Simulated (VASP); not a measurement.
All values below come from PBEsol GGA, VASP's PBE PAW potentials (set 64) (plane waves; VASP 6.6.1).

Input for VASP

**POSCAR**
```
Mn
1
    2.3440770000     0.0000000000     0.0000000000
    0.0000000000     2.3440770000     0.0000000000
    0.0000000000     0.0000000000     2.3440770000
Mn
1
Direct
  0.0000000000   0.0000000000   0.0000000000
```

File KPOINTS:
```
kpoints
0
Gamma
14 14 14
0 0 0
```

INCAR:
```
# general
SYSTEM   =  Mn
PREC     =  Accurate
ENCUT    =  400
LREAL    =  F
LASPH    =  T

# electronic loop
EDIFF    =  1E-6
NELM     =  100
ALGO     =  Normal
LMAXMIX  =  4

# smearing
ISMEAR   =  1
SIGMA    =  0.1

# functional
GGA      =  PS

# spin
ISPIN    =  2
MAGMOM   =  4.0

# ions
IBRION   =  2
NSW      =  60
ISIF     =  3
EDIFFG   =  -0.01

# output
LWAVE    =  F
LCHARG   =  F
LORBIT   =  10
```

POTCAR, in this order: Mn_pv (PBE.64 set). Program: vasp_std.

Output of the run:

File OUTCAR:
```
 ion  position               nearest neighbor table
   1  0.000  0.000  0.000-
  LATTYP: Found a simple cubic cell.
 ALAT       =     2.3440770000
 Subroutine PRICEL returns:
 Original cell was already a primitive cell.
 Subroutine GETGRP returns: Found 48 space group operations
The static configuration has the point symmetry O_h .
The dynamic configuration has the point symmetry O_h .
The overall configuration has the point symmetry O_h .
 Subroutine INISYM returns: Found 48 space group operations
 Subroutine IBZKPT returns following result:
 Found    120 irreducible k-points:

 Following reciprocal coordinates:
            Coordinates               Weight
  0.000000  0.000000  0.000000      1.000000
  0.071429  0.000000  0.000000      6.000000
  0.142857  0.000000  0.000000      6.000000
  0.214286  0.000000  0.000000      6.000000
  0.285714  0.000000  0.000000      6.000000
  0.357143  0.000000  0.000000      6.000000
  0.428571  0.000000  0.000000      6.000000
  0.500000  0.000000  0.000000      3.000000
  0.071429  0.071429  0.000000     12.000000
...
```

### OSZICAR
```
...
DAV:   6    -0.867509755886E+01    0.14551E-06   -0.49674E-08  2880   0.244E-03
   7 F= -.86750976E+01 E0= -.86755553E+01  d E =-.396415E+00  mag=     0.5646
       N       E                     dE             d eps       ncg     rms          rms(c)
DAV:   1    -0.867619842995E+01   -0.11007E-02   -0.98051E-04  6052   0.584E-01    0.848E-02
DAV:   2    -0.867610718048E+01    0.91249E-04   -0.38756E-04  6096   0.331E-01    0.286E-02
DAV:   3    -0.867609866389E+01    0.85166E-05   -0.20740E-05  6044   0.782E-02    0.106E-02
DAV:   4    -0.867609804129E+01    0.62261E-06   -0.26944E-07  3292   0.559E-03
   8 F= -.86760980E+01 E0= -.86765519E+01  d E =-.397415E+00  mag=     0.5642
       N       E                     dE             d eps       ncg     rms          rms(c)
DAV:   1    -0.867650589223E+01   -0.40723E-03   -0.15665E-04  6120   0.233E-01    0.332E-02
DAV:   2    -0.867649205402E+01    0.13838E-04   -0.59947E-05  6096   0.130E-01    0.113E-02
DAV:   3    -0.867649070640E+01    0.13476E-05   -0.31754E-06  5760   0.306E-02    0.415E-03
DAV:   4    -0.867649059305E+01    0.11334E-06   -0.45701E-08  2880   0.227E-03
   9 F= -.86764906E+01 E0= -.86769427E+01  d E =-.397808E+00  mag=     0.5639
       N       E                     dE             d eps       ncg     rms          rms(c)
DAV:   1    -0.867664849464E+01   -0.15779E-03   -0.24623E-05  6152   0.926E-02    0.132E-02
DAV:   2    -0.867664637297E+01    0.21217E-05   -0.94237E-06  5984   0.516E-02    0.447E-03
DAV:   3    -0.867664613690E+01    0.23607E-06   -0.49590E-07  2880   0.121E-02
  10 F= -.86766461E+01 E0= -.86770975E+01  d E =-.397963E+00  mag=     0.5638
       N       E                     dE             d eps       ncg     rms          rms(c)
DAV:   1    -0.867670818149E+01   -0.61809E-04   -0.39020E-06  5288   0.368E-02    0.554E-03
DAV:   2    -0.867670783924E+01    0.34226E-06   -0.14748E-06  4156   0.204E-02
  11 F= -.86767078E+01 E0= -.86771588E+01  d E =-.398025E+00  mag=     0.5638
       N       E                     dE             d eps       ncg     rms          rms(c)
DAV:   1    -0.867673227165E+01   -0.24090E-04   -0.10784E-06  2984   0.193E-02    0.253E-03
DAV:   2    -0.867673221082E+01    0.60833E-07   -0.22393E-07  2880   0.770E-03
  12 F= -.86767322E+01 E0= -.86771831E+01  d E =-.398049E+00  mag=     0.5638
       N       E                     dE             d eps       ncg     rms          rms(c)
DAV:   1    -0.867674193800E+01   -0.96663E-05   -0.17721E-07  2880   0.788E-03    0.118E-03
DAV:   2    -0.867674192248E+01    0.15524E-07   -0.36721E-08  2880   0.306E-03
  13 F= -.86767419E+01 E0= -.86771928E+01  d E =-.398059E+00  mag=     0.5638
       N       E                     dE             d eps       ncg     rms          rms(c)
DAV:   1    -0.867674578508E+01   -0.38471E-05   -0.30065E-08  2880   0.325E-03    0.541E-04
DAV:   2    -0.867674577969E+01    0.53947E-08   -0.60926E-09  2880   0.123E-03
  14 F= -.86767458E+01 E0= -.86771967E+01  d E =-.398063E+00  mag=     0.5638
       N       E                     dE             d eps       ncg     rms          rms(c)
DAV:   1    -0.867674731165E+01   -0.15266E-05   -0.51329E-09  2880   0.134E-03    0.245E-04
DAV:   2    -0.867674730822E+01    0.34295E-08   -0.10242E-09  2880   0.497E-04
  15 F= -.86767473E+01 E0= -.86771982E+01  d E =-.398065E+00  mag=     0.5638
       N       E                     dE             d eps       ncg     rms          rms(c)
DAV:   1    -0.867674791667E+01   -0.60502E-06   -0.87953E-10  2880   0.553E-04    0.110E-04
DAV:   2    -0.867674791329E+01    0.33808E-08   -0.17419E-10  2880   0.203E-04
  16 F= -.86767479E+01 E0= -.86771988E+01  d E =-.398065E+00  mag=     0.5638
       N       E                     dE             d eps       ncg     rms          rms(c)
DAV:   1    -0.867674815525E+01   -0.23858E-06   -0.15143E-10  2880   0.228E-04    0.489E-05
DAV:   2    -0.867674815415E+01    0.10971E-08   -0.29731E-11  2880   0.831E-05
  17 F= -.86767482E+01 E0= -.86771990E+01  d E =-.398065E+00  mag=     0.5638
       N       E                     dE             d eps       ncg     rms          rms(c)
DAV:   1    -0.867674824859E+01   -0.93340E-07   -0.25995E-11  2880   0.941E-05    0.216E-05
DAV:   2    -0.867674824890E+01   -0.31218E-09   -0.48893E-12  2880   0.342E-05
  18 F= -.86767482E+01 E0= -.86771991E+01  d E =-.398065E+00  mag=     0.5638
       N       E                     dE             d eps       ncg     rms          rms(c)
DAV:   1    -0.867674828653E+01   -0.37938E-07   -0.45334E-12  2880   0.388E-05    0.944E-06
DAV:   2    -0.867674828617E+01    0.35743E-09   -0.11509E-12  2880   0.142E-05
  19 F= -.86767483E+01 E0= -.86771992E+01  d E =-.398065E+00  mag=     0.5638
       N       E                     dE             d eps       ncg     rms          rms(c)
DAV:   1    -0.110377306999E+02   -0.23610E+01   -0.21591E+01  6060   0.850E+01    0.142E+01
DAV:   2    -0.888711984564E+01    0.21506E+01   -0.76627E+00  6004   0.487E+01    0.400E+00
DAV:   3    -0.879474829099E+01    0.92372E-01   -0.28519E-01  5956   0.904E+00    0.188E+00
DAV:   4    -0.878031109706E+01    0.14437E-01   -0.83094E-03  5960   0.875E-01    0.121E+00
DAV:   5    -0.877895238944E+01    0.13587E-02   -0.60803E-03  5928   0.761E-01    0.158E-01
DAV:   6    -0.877861315772E+01    0.33923E-03   -0.27592E-04  6352   0.228E-01    0.659E-02
DAV:   7    -0.877855169862E+01    0.61459E-04   -0.23825E-05  6156   0.599E-02    0.153E-02
DAV:   8    -0.877855833404E+01   -0.66354E-05   -0.58962E-06  5868   0.314E-02    0.435E-03
DAV:   9    -0.877855878647E+01   -0.45244E-06   -0.69774E-08  2904   0.332E-03
  20 F= -.87785588E+01 E0= -.87786732E+01  d E =-.101811E+00  mag=     0.4144
       N       E                     dE             d eps       ncg     rms          rms(c)
DAV:   1    -0.904214968140E+01   -0.26359E+00   -0.25486E+00  6056   0.304E+01    0.455E+00
DAV:   2    -0.879952189240E+01    0.24263E+00   -0.83101E-01  6080   0.161E+01    0.117E+00
DAV:   3    -0.878861648741E+01    0.10905E-01   -0.26115E-02  6020   0.287E+00    0.521E-01
DAV:   4    -0.878696798513E+01    0.16485E-02   -0.93366E-04  5976   0.320E-01    0.373E-01
DAV:   5    -0.878682806102E+01    0.13992E-03   -0.57530E-04  5960   0.246E-01    0.349E-02
DAV:   6    -0.878681235890E+01    0.15702E-04   -0.15006E-05  6272   0.427E-02    0.201E-02
DAV:   7    -0.878680422992E+01    0.81290E-05   -0.23865E-06  4744   0.188E-02    0.478E-03
DAV:   8    -0.878680481267E+01   -0.58274E-06   -0.48860E-07  2904   0.929E-03
  21 F= -.87868048E+01 E0= -.87869104E+01  d E =-.110057E+00  mag=     0.3632
       N       E                     dE             d eps       ncg     rms          rms(c)
DAV:   1    -0.878845668563E+01   -0.16525E-02   -0.16705E-02  6040   0.249E+00    0.356E-01
DAV:   2    -0.878690124210E+01    0.15554E-02   -0.53378E-03  6092   0.129E+00    0.884E-02
DAV:   3    -0.878682550818E+01    0.75734E-04   -0.16462E-04  6036   0.231E-01    0.389E-02
DAV:   4    -0.878681420653E+01    0.11302E-04   -0.61723E-06  5984   0.275E-02    0.288E-02
DAV:   5    -0.878681279474E+01    0.14118E-05   -0.34890E-06  5832   0.196E-02    0.250E-03
DAV:   6    -0.878681248554E+01    0.30921E-06   -0.87302E-08  2912   0.330E-03
  22 F= -.87868125E+01 E0= -.87869136E+01  d E =-.110064E+00  mag=     0.3591
       N       E                     dE             d eps       ncg     rms          rms(c)
DAV:   1    -0.878697855409E+01   -0.16576E-03   -0.16077E-03  6036   0.774E-01    0.110E-01
DAV:   2    -0.878682844641E+01    0.15011E-03   -0.51528E-04  6088   0.399E-01    0.273E-02
DAV:   3    -0.878682138603E+01    0.70604E-05   -0.15961E-05  6044   0.719E-02    0.119E-02
DAV:   4    -0.878682051682E+01    0.86921E-06   -0.58563E-07  4408   0.860E-03
  23 F= -.87868205E+01 E0= -.87869229E+01  d E =-.803128E-05  mag=     0.3602
```

File OUTCAR:
```
------------------------ aborting loop because EDIFF is reached ----------------------------------------
  FORCE on cell =-STRESS in cart. coord.  units (eV):
  Direction    XX          YY          ZZ          XY          YZ          ZX
  --------------------------------------------------------------------------------------
  Total        0.0024039      0.0024039      0.0024039     -0.0000000     -0.0000000      0.0000000
  in kB        0.3372746      0.3372746      0.3372746     -0.0000000     -0.0000000      0.0000000
  external PRESSURE =       0.3372746 kB  Pullay stress =       0.0000000 kB
  volume of cell :       11.42
      direct lattice vectors                 reciprocal lattice vectors
     2.251881294  0.000000000  0.000000000     0.444073141 -0.000000000  0.000000000
     0.000000000  2.251881294  0.000000000    -0.000000000  0.444073141  0.000000000
    -0.000000000 -0.000000000  2.251881294    -0.000000000 -0.000000000  0.444073141
 POSITION                                       TOTAL-FORCE (eV/Angst)
 -----------------------------------------------------------------------------------
     -0.00000     -0.00000      2.25188        -0.000000      0.000000      0.000000
 -----------------------------------------------------------------------------------
    total drift:                                0.000000     -0.000000     -0.000000
  FREE ENERGIE OF THE ION-ELECTRON SYSTEM (eV)
  ---------------------------------------------------
  free  energy   TOTEN  =        -8.7868205168 eV

  energy  without entropy=       -8.7871276443  energy(sigma->0) =       -8.78692289

 total charge

# of ion       s       p       d       tot
------------------------------------------
    1        0.439   6.338   5.309  12.086

 magnetization (x)

# of ion       s       p       d       tot
------------------------------------------
    1       -0.002  -0.002   0.361   0.357

 reached required accuracy - stopping structural energy minimisation
```
(Selected blocks of OUTCAR.)

**CONTCAR**
```
Mn
   1.00000000000000
     2.2518812936826142    0.0000000000000000    0.0000000000000000
     0.0000000000000000    2.2518812936826142    0.0000000000000000
    -0.0000000000000000   -0.0000000000000000    2.2518812936826142
  Mn
     1
Direct
     0.0000000000000000    0.0000000000000000    1.0000000000000000
```

Energy and stress use the plane-wave basis of the starting cell. The moments were started parallel, and other spin orders were not tried in this run.

The structure was generated: Mn was put into the simple-cubic type (Pm-3m), which need not be its known phase. This run relaxes it. Symmetry was kept, so distortions that lower it aren't found.
